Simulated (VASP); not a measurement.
Computed with LDA (Ceperley-Alder, Perdew-Zunger), VASP's LDA PAW potentials (set 64) (plane waves; VASP). For the first row: Run with 520 eV cut-off, 9×9×6 Γ-centred mesh, first-order Methfessel-Paxton smearing of 0.10 eV, potentials Ni Sb.

```
system            energy (eV/atom)
----------------  ----------------
NiSb (NiAs type)           -6.0403
Ni (fcc)                   -6.5808
Sb (a7)                    -4.8155
```

The references are the elements' solids at the same level; no temperature or zero-point terms are added.  Spin-orbit coupling is left out.

Task: What is the formation energy per atom of NiSb?

Result: The references average (2×(-6.5808) + 2×(-4.8155))/4 = -5.6982 eV, so the formation energy is -6.0403 − (-5.6982) = -0.342 eV/atom.
